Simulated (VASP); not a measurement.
Calculation: HSE06 screened hybrid, VASP's PBE PAW potentials (set 64) (plane waves; VASP).

The input files of a VASP run:

KPOINTS:
```
Automatic
0
Gamma
 5 5 5
0 0 0
```

INCAR:
```
ISPIN = 2
PREC = Accurate
SIGMA = 0.05
LMAXMIX = 4   ! l cut-off of mixed one-centre charges
SYSTEM = NiO
ISYM = 3
LHFCALC = .TRUE.
ENCUT = 400   ! plane-wave cut-off (eV)
AEXX = 0.25
NELM = 100   ! most electronic steps
PRECFOCK = Fast
GGA = PE
EDIFF = 1E-6   ! SCF stop (eV)
ALGO = Normal
LCHARG = .FALSE.
LWAVE = .FALSE.
ISMEAR = 0
LASPH = .TRUE.
HFSCREEN = 0.2   ! 1/Angstrom
LREAL = .FALSE.   ! projection in real space or not
ISIF = 2
LORBIT = 11
```

### POSCAR
```
NiO
1.0
  0.0000000000   2.1251960000   2.1251960000
  2.1251960000   0.0000000000   2.1251960000
  2.1251960000   2.1251960000   0.0000000000
Ni O
1 1
Direct
  0.0000000000   0.0000000000   0.0000000000
  0.5000000000   0.5000000000   0.5000000000
```

POTCAR, in this order: Ni O (PBE.64 set). Program: vasp_std. The INCAR's line for the spin-polarised start is left out here.

At this cut-off the stress carries a Pulay error, which pulls relaxed volumes low.  The run has a spin-polarised start. With one Ni per cell the order is ferromagnetic, whereas NiO's ground state is antiferromagnetic and needs a larger cell.

Question: What does the run give for the energy per atom (σ→0), cell moment, pressure?

Answer: 
```json
{
  "energy per atom (σ→0)": "-8.166 eV/atom",
  "cell_moment": "2.00 μB",
  "pressure": "-12.43 GPa"
}
```

### OSZICAR
```
...
DAV:  10    -0.163324929165E+02    0.21673E-02   -0.75115E-03   602   0.411E+00    0.153E+00
DAV:  11    -0.163316764248E+02    0.81649E-03   -0.34975E-03   709   0.106E+00    0.865E-01
DAV:  12    -0.163316743776E+02    0.20472E-05   -0.59558E-04   573   0.685E-01    0.482E-01
DAV:  13    -0.163315442260E+02    0.13015E-03   -0.18629E-04   642   0.316E-01    0.263E-01
DAV:  14    -0.163315456853E+02   -0.14593E-05   -0.31353E-05   589   0.222E-01    0.166E-01
DAV:  15    -0.163315306842E+02    0.15001E-04   -0.17722E-05   570   0.922E-02    0.944E-02
DAV:  16    -0.163315314840E+02   -0.79978E-06   -0.43273E-06   545   0.533E-02
   1 F= -.16331531E+02 E0= -.16331531E+02  d E =-.169646E-19  mag=     2.0000
```

The structure comes from a computed database's NiO entry; how it stands against other phases isn't given here. The cell was not relaxed at this level. The k-mesh is coarse (spacing up to 0.51 per Å, 2π included), so the numbers may not be converged in it. The run is one of a series of settings (KPOINTS 5×5×5 Γ-centred mesh against the base run), some of them coarse on purpose.
